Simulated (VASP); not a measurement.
All values below come from PBE GGA, VASP's PBE PAW potentials (set 64) (plane waves; VASP).

VASP input:

INCAR:
```
SYSTEM = TlCl
PREC = Accurate; ENCUT = 500; LREAL = .FALSE.
LASPH = .TRUE.
EDIFF = 1E-6; NELM = 100; ALGO = Normal
LMAXMIX = 4
ISMEAR = 0; SIGMA = 0.05
GGA = PE
IBRION = 2; NSW = 40; ISIF = 3
EDIFFG = -0.02
LWAVE = .FALSE.; LCHARG = .FALSE.
```

KPOINTS:
```
Automatic mesh
0
Gamma
7 7 7
0 0 0
```

### POSCAR
```
TlCl
1
    3.8932625248     0.0000000000    -0.0000000000
    0.0000000000     3.8932625248     0.0000000000
   -0.0000000000    -0.0000000000     3.8932625248
Tl Cl
1 1
Direct
  0.0000000000   0.0000000000   0.0000000000
  0.5000000000   0.5000000000   0.5000000000
```

POTCAR, in this order: Tl_d Cl (PBE.64 set). Program: vasp_std.

The resulting files:

**OSZICAR**
```
       N       E                     dE             d eps       ncg     rms          rms(c)
DAV:   1     0.100225292501E+03    0.10023E+03   -0.98842E+03   568   0.121E+03
DAV:   2    -0.234163410622E+01   -0.10257E+03   -0.99854E+02   710   0.260E+02
DAV:   3    -0.643344353264E+01   -0.40918E+01   -0.40852E+01   626   0.471E+01
DAV:   4    -0.646318714077E+01   -0.29744E-01   -0.29742E-01   686   0.475E+00
DAV:   5    -0.646362153820E+01   -0.43440E-03   -0.43440E-03   668   0.551E-01    0.305E+00
DAV:   6    -0.604749581737E+01    0.41613E+00   -0.82384E-01   626   0.527E+00    0.200E+00
DAV:   7    -0.601683848021E+01    0.30657E-01   -0.17120E-01   608   0.212E+00    0.124E+00
DAV:   8    -0.601585980070E+01    0.97868E-03   -0.25270E-02   608   0.121E+00    0.209E-01
DAV:   9    -0.601535371383E+01    0.50609E-03   -0.27276E-03   680   0.292E-01    0.110E-01
DAV:  10    -0.601559488106E+01   -0.24117E-03   -0.60427E-04   596   0.142E-01    0.356E-02
DAV:  11    -0.601558956007E+01    0.53210E-05   -0.26362E-05   706   0.396E-02    0.111E-02
DAV:  12    -0.601558989427E+01   -0.33420E-06   -0.37826E-06   608   0.150E-02
   1 F= -.60155899E+01 E0= -.60155899E+01  d E =-.601559E+01
```

**OUTCAR**
```
------------------------ aborting loop because EDIFF is reached ----------------------------------------
  FORCE on cell =-STRESS in cart. coord.  units (eV):
  Direction    XX          YY          ZZ          XY          YZ          ZX
  --------------------------------------------------------------------------------------
  Total        0.0164806      0.0164806      0.0164806      0.0000000      0.0000000      0.0000000
  in kB        0.4474491      0.4474491      0.4474491      0.0000000      0.0000000      0.0000000
  external PRESSURE =       0.4474491 kB  Pullay stress =       0.0000000 kB
  volume of cell :       59.01
      direct lattice vectors                 reciprocal lattice vectors
     3.893262525  0.000000000  0.000000000     0.256853987  0.000000000  0.000000000
     0.000000000  3.893262525  0.000000000     0.000000000  0.256853987  0.000000000
     0.000000000  0.000000000  3.893262525     0.000000000  0.000000000  0.256853987
  FREE ENERGIE OF THE ION-ELECTRON SYSTEM (eV)
  ---------------------------------------------------
  free  energy   TOTEN  =        -6.0155898943 eV

  energy  without entropy=       -6.0155898943  energy(sigma->0) =       -6.01558989

 reached required accuracy - stopping structural energy minimisation
```
(Selected blocks of OUTCAR.)

File OUTCAR:
```
 val. band max:        2.0659332458   @ k =   0.4286   0.0000   0.0000

 cond. band min:       4.6669096488   @ k =   0.4286   0.0000   0.0000


 Fermi energy:         2.2760751038

 k-point     1 :       0.0000    0.0000    0.0000
  band No.  band energies     occupation
      1     -11.2902      2.00000
      2      -7.6356      2.00000
      3      -7.6356      2.00000
      4      -7.4207      2.00000
      5      -7.4207      2.00000
      6      -7.4207      2.00000
      7      -2.2353      2.00000
      8       0.8954      2.00000
      9       0.8954      2.00000
     10       0.8954      2.00000
     11       9.8627      0.00000
     12       9.8627      0.00000
     13       9.8627      0.00000
     14      10.1657      0.00000

 k-point     2 :       0.1429    0.0000    0.0000
  band No.  band energies     occupation
      1     -11.2514      2.00000
      2      -7.6334      2.00000
      3      -7.6063      2.00000
      4      -7.4337      2.00000
      5      -7.4337      2.00000
      6      -7.4195      2.00000
      7      -2.3783      2.00000
      8       0.9645      2.00000
      9       0.9645      2.00000
     10       1.0301      2.00000
     11       8.1469      0.00000
     12       9.6595      0.00000
     13       9.6595      0.00000
     14      10.2939      0.00000

 k-point     3 :       0.2857    0.0000    0.0000
  band No.  band energies     occupation
      1     -11.1612      2.00000
      2      -7.6283      2.00000
      3      -7.5421      2.00000
      4      -7.4626      2.00000
      5      -7.4626      2.00000
      6      -7.4168      2.00000
      7      -2.6890      2.00000
      8       1.1266      2.00000
      9       1.1266      2.00000
     10       1.4538      2.00000
     11       6.1601      0.00000
     12       9.1968      0.00000
     13       9.1968      0.00000
     14      10.6531      0.00000

 k-point     4 :       0.4286    0.0000    0.0000
  band No.  band energies     occupation
...
```

Unless said otherwise, spin-orbit coupling is left out, though it shifts the bands of the heavy elements here.

The compound is TlCl in the CsCl type structure. It was relaxed first.
